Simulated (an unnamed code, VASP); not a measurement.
# HfSc2N2 in VASP and in the unnamed code

Contents of INCAR:

```
PREC = Accurate
ENCUT = 600
EDIFF = 1E-6
ISMEAR = 0
SIGMA = 0.1
LREAL = False
LASPH = True
NELM = 60
ALGO = Normal
ISIF = 3
LWAVE = False
LCHARG = False
GGA = PE
IBRION = 2
NSW = 90
EDIFFG = -0.04
```

KPOINTS

```
regular mesh
0
Gamma
  4 4 4
```

Contents of POSCAR:

```
HfSc2N2
1.0
   -2.9921276500      2.9921276500      2.6106063800
    2.9921276500     -2.9921276500      2.6106063800
    2.9921276500      2.9921276500     -2.6106063800
Hf Sc N
1 2 2
Direct
    0.5000000000      0.5000000000      0.0000000000
    0.2500000000      0.7500000000      0.5000000000
    0.7500000000      0.2500000000      0.5000000000
    0.1697903300      0.1697903300      0.0000000000
    0.8302096700      0.8302096700      0.0000000000
```

Input for the unnamed code:

```yaml
crystal:
  lattice:
    - [-2.99212765, 2.99212765, 2.61060638]
    - [2.99212765, -2.99212765, 2.61060638]
    - [2.99212765, 2.99212765, -2.61060638]
  atoms:
    - { symbol: Hf, position: [0.5, 0.5, 0.0] }
    - { symbol: Sc, position: [0.25, 0.75, 0.5] }
    - { symbol: Sc, position: [0.75, 0.25, 0.5] }
    - { symbol: "N", position: [0.16979033, 0.16979033, 0.0] }
    - { symbol: "N", position: [0.83020967, 0.83020967, 0.0] }
basis:
  ecutwfc: 420
kpoints:
  mp_grid: { grid: [4, 4, 4] }
hamiltonian:
  xc: pbe
scf:
  occupations: { method: gaussian, width: 0.1 }
  lower_state_search: "off"
output:
  forces: true
  stress: true
  eigenvalues: true
relax:
  adjacent_minimum: "off"
  f_tol: 0.04
  max_steps: 70
  cell: { stress_tol: 0.4 }
```

Alike in both runs: task relaxation of cell and atoms; functional PBE; k mesh 4 × 4 × 4; occupations gaussian, width 0.1 eV; no spin polarisation.

```csv
,VASP,unnamed code
version,VASP 6.6.1,unnamed code
potentials or method,"VASP PAW PBE potentials, release 64 (Hf_pv, Sc_sv, N)","scalar-relativistic, plane waves, PAW"
plane-wave cutoff (eV),600,420
valence electrons in the cell,42,58
```

```tsv
	VASP	unnamed code	unnamed code less VASP
gap on the k mesh at the Fermi level, each at its own relaxed structure (eV)	none	none	-
relaxed volume (Å³/atom)	15.79	15.83	+0.037
relaxed cell length with the largest relative difference (Å)	4.683	4.686	+0.0036
energy change over the relaxation (meV/atom)	-986	-966	+20.4
```

A gap of «none» marks a metal or a gap that the smearing closes. The two sets of potentials don't hold the same shells in valence.

Caveats: the k mesh is coarse (spacing up to 0.40 Å⁻¹), so the values aren't converged; the volume moved by over 15 % (VASP). The runs have no spin-orbit coupling, so splittings on Hf are missing.

How long it took:

|  | VASP | unnamed code |
| --- | --- | --- |
| wall time | not given | 27 s |
| run on | 1 core | 1 thread |
| processor | Intel Xeon Platinum 8259CL (Skylake/Cascade Lake) | Arm Neoverse V2 |
| launch command | `mpirun -np 1 vasp_std > vasp.out` | `dft run input.yaml --threads 1 --pin off --max-ram 2560MiB --backend cpu --events-out ev --progress --plain --runs-dir out` |

Each run was timed once on a host shared with other jobs, which can slow it. The unnamed code's time covers its whole relaxation, of 8 steps. The unnamed code was a development build. These times show the scale of the cost.
